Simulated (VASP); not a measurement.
These are PBE GGA, VASP's PBE PAW potentials (set 64) (plane waves; VASP 6.6.1) values and carry that method's errors.

Input for VASP

INCAR:
```
SYSTEM=Ga4As3Sb
PREC=Accurate; ENCUT=400; LREAL=.FALSE.
LASPH=.TRUE.
EDIFF=1E-6; NELM=100; ALGO=Normal
LMAXMIX=4
ISMEAR=1; SIGMA=0.1
GGA=PE
IBRION=2; NSW=60; ISIF=3
EDIFFG=-0.02
LWAVE=.FALSE.; LCHARG=.FALSE.
```

POSCAR:
```
Ga4As3Sb
1
    5.8737950728    -0.0000000000     0.0000000000
    0.0000000000     5.8737950728    -0.0000000000
   -0.0000000000     0.0000000000     5.8737950728
Ga Sb As
4 1 3
Direct
  0.9918518893   0.9918518893   0.9918518893
  0.5081481107   0.5081481107   0.9918518893
  0.5081481107   0.9918518893   0.5081481107
  0.9918518893   0.5081481107   0.5081481107
  0.2500000000   0.2500000000   0.2500000000
  0.7500000000   0.7500000000   0.2500000000
  0.7500000000   0.2500000000   0.7500000000
  0.2500000000   0.7500000000   0.7500000000
```

KPOINTS:
```
Automatic mesh
0
Gamma
5 5 5
0 0 0
```

POTCAR, in this order: Ga_d Sb As (PBE.64 set). Program: vasp_std.

Output

**OUTCAR**
```
 ion  position               nearest neighbor table
   1  0.992  0.992  0.992-   6 2.52   7 2.52   8 2.52   5 2.63
   2  0.508  0.508  0.992-   6 2.52   7 2.52   8 2.52   5 2.63
   3  0.508  0.992  0.508-   6 2.52   7 2.52   8 2.52   5 2.63
   4  0.992  0.508  0.508-   6 2.52   7 2.52   8 2.52   5 2.63
   5  0.250  0.250  0.250-   1 2.63   2 2.63   3 2.63   4 2.63
   6  0.750  0.750  0.250-   1 2.52   2 2.52   3 2.52   4 2.52
   7  0.750  0.250  0.750-   1 2.52   2 2.52   3 2.52   4 2.52
   8  0.250  0.750  0.750-   1 2.52   2 2.52   3 2.52   4 2.52
  LATTYP: Found a simple cubic cell.
 ALAT       =     5.8737950728
 Subroutine PRICEL returns:
 Original cell was already a primitive cell.
 Subroutine GETGRP returns: Found 24 space group operations
The static configuration has the point symmetry C_3v.
 The point group associated with its full space group is T_d .
The dynamic configuration has the point symmetry C_3v.
 Subroutine INISYM returns: Found 24 space group operations
 Subroutine IBZKPT returns following result:
 Found     10 irreducible k-points:

 Following reciprocal coordinates:
            Coordinates               Weight
  0.000000  0.000000  0.000000      1.000000
  0.200000  0.000000  0.000000      6.000000
  0.400000  0.000000  0.000000      6.000000
  0.200000  0.200000  0.000000     12.000000
  0.400000  0.200000  0.000000     24.000000
  0.400000  0.400000  0.000000     12.000000
  0.200000  0.200000  0.200000      8.000000
  0.400000  0.200000  0.200000     24.000000
  0.400000  0.400000  0.200000     24.000000
  0.400000  0.400000  0.400000      8.000000
   k-points           NKPTS =     10   k-points in BZ     NKDIM =     10   number of bands    NBANDS=     43
   number of dos      NEDOS =    301   number of ions     NIONS =      8
   total plane-waves  NPLWV =  64000
   dimension x,y,z NGX =    40 NGY =   40 NGZ =   40
   dimension x,y,z NGXF=    80 NGYF=   80 NGZF=   80
   ions per type =               4   1   3
   PREC   = accura    normal or accurate (medium, high low for compatibility)
...
```

**OSZICAR**
```
       N       E                     dE             d eps       ncg     rms          rms(c)
DAV:   1     0.540808207981E+03    0.54081E+03   -0.28819E+04   900   0.193E+03
DAV:   2     0.498422605759E+02   -0.49097E+03   -0.47990E+03   940   0.492E+02
DAV:   3    -0.279059722746E+02   -0.77748E+02   -0.75707E+02  1005   0.153E+02
DAV:   4    -0.323499108196E+02   -0.44439E+01   -0.44173E+01  1057   0.370E+01
DAV:   5    -0.324743482279E+02   -0.12444E+00   -0.12411E+00  1008   0.621E+00    0.579E+00
DAV:   6    -0.320379883864E+02    0.43636E+00   -0.96155E-01  1134   0.952E+00    0.344E+00
DAV:   7    -0.319899263529E+02    0.48062E-01   -0.45863E-01  1016   0.271E+00    0.100E+00
DAV:   8    -0.319925102683E+02   -0.25839E-02   -0.83485E-02  1092   0.272E+00    0.214E-01
DAV:   9    -0.319938859512E+02   -0.13757E-02   -0.12251E-02  1028   0.125E+00    0.100E-01
DAV:  10    -0.319941862108E+02   -0.30026E-03   -0.15307E-03  1074   0.269E-01    0.518E-02
DAV:  11    -0.319945161488E+02   -0.32994E-03   -0.54558E-04  1004   0.119E-01    0.124E-02
DAV:  12    -0.319945279406E+02   -0.11792E-04   -0.60570E-05  1009   0.668E-02    0.878E-03
DAV:  13    -0.319945302587E+02   -0.23181E-05   -0.12484E-05   839   0.167E-02    0.374E-03
DAV:  14    -0.319945310197E+02   -0.76106E-06   -0.14962E-06   703   0.904E-03
   1 F= -.31994531E+02 E0= -.31994521E+02  d E =-.319945E+02
       N       E                     dE             d eps       ncg     rms          rms(c)
DAV:   1    -0.320074475624E+02   -0.12917E-01   -0.18677E-01  1056   0.491E+00    0.656E-01
DAV:   2    -0.319978073277E+02    0.96402E-02   -0.26090E-02  1032   0.202E+00    0.307E-01
DAV:   3    -0.319951955804E+02    0.26117E-02   -0.43105E-03  1136   0.698E-01    0.609E-02
DAV:   4    -0.319949780368E+02    0.21754E-03   -0.75311E-04  1007   0.255E-01    0.255E-02
DAV:   5    -0.319949685674E+02    0.94694E-05   -0.40125E-05  1333   0.410E-02    0.195E-02
DAV:   6    -0.319949644598E+02    0.41076E-05   -0.13733E-05  1109   0.295E-02    0.476E-03
DAV:   7    -0.319949644032E+02    0.56632E-07   -0.86707E-07   496   0.967E-03
   2 F= -.31994964E+02 E0= -.31994955E+02  d E =-.433383E-03
```

### OUTCAR
```
------------------------ aborting loop because EDIFF is reached ----------------------------------------
  FORCE on cell =-STRESS in cart. coord.  units (eV):
  Direction    XX          YY          ZZ          XY          YZ          ZX
  --------------------------------------------------------------------------------------
  Total        0.0515905      0.0515905      0.0515905      0.0000000     -0.0000000      0.0000000
  in kB        0.4097712      0.4097712      0.4097712      0.0000000     -0.0000000      0.0000000
  external PRESSURE =       0.4097712 kB  Pullay stress =       0.0000000 kB
  volume of cell :      201.72
      direct lattice vectors                 reciprocal lattice vectors
     5.864707235  0.000000000 -0.000000000     0.170511495  0.000000000 -0.000000000
    -0.000000000  5.864707235 -0.000000000    -0.000000000  0.170511495  0.000000000
     0.000000000 -0.000000000  5.864707235     0.000000000  0.000000000  0.170511495
 POSITION                                       TOTAL-FORCE (eV/Angst)
 -----------------------------------------------------------------------------------
      5.81678      5.81678      5.81678        -0.003379     -0.003379     -0.003379
      2.98028      2.98028      5.81678         0.003379      0.003379     -0.003379
      2.98028      5.81678      2.98028         0.003379     -0.003379      0.003379
      5.81678      2.98028      2.98028        -0.003379      0.003379      0.003379
      1.46618      1.46618      1.46618        -0.000000     -0.000000     -0.000000
      4.39853      4.39853      1.46618         0.000000     -0.000000     -0.000000
      4.39853      1.46618      4.39853         0.000000     -0.000000     -0.000000
      1.46618      4.39853      4.39853         0.000000     -0.000000     -0.000000
 -----------------------------------------------------------------------------------
    total drift:                               -0.000000     -0.000000     -0.000000
  FREE ENERGIE OF THE ION-ELECTRON SYSTEM (eV)
  ---------------------------------------------------
  free  energy   TOTEN  =       -31.9949644032 eV

  energy  without entropy=      -31.9949366266  energy(sigma->0) =      -31.99495514

 reached required accuracy - stopping structural energy minimisation
```
(Selected blocks of OUTCAR.)

### CONTCAR
```
Ga4As3Sb
   1.00000000000000
     5.8647072351407283    0.0000000000000000   -0.0000000000000000
    -0.0000000000000000    5.8647072351407283   -0.0000000000000000
     0.0000000000000000   -0.0000000000000000    5.8647072351407283
  Ga              Sb              As
     4     1     3
Direct
     0.9918273803717368    0.9918273803717368    0.9918273803717368
     0.5081726196282632    0.5081726196282632    0.9918273803717368
     0.5081726196282632    0.9918273803717368    0.5081726196282632
     0.9918273803717368    0.5081726196282632    0.5081726196282632
     0.2500000000000000    0.2500000000000000    0.2500000000000000
     0.7500000000000000    0.7500000000000000    0.2500000000000000
     0.7500000000000000    0.2500000000000000    0.7500000000000000
     0.2500000000000000    0.7500000000000000    0.7500000000000000
```
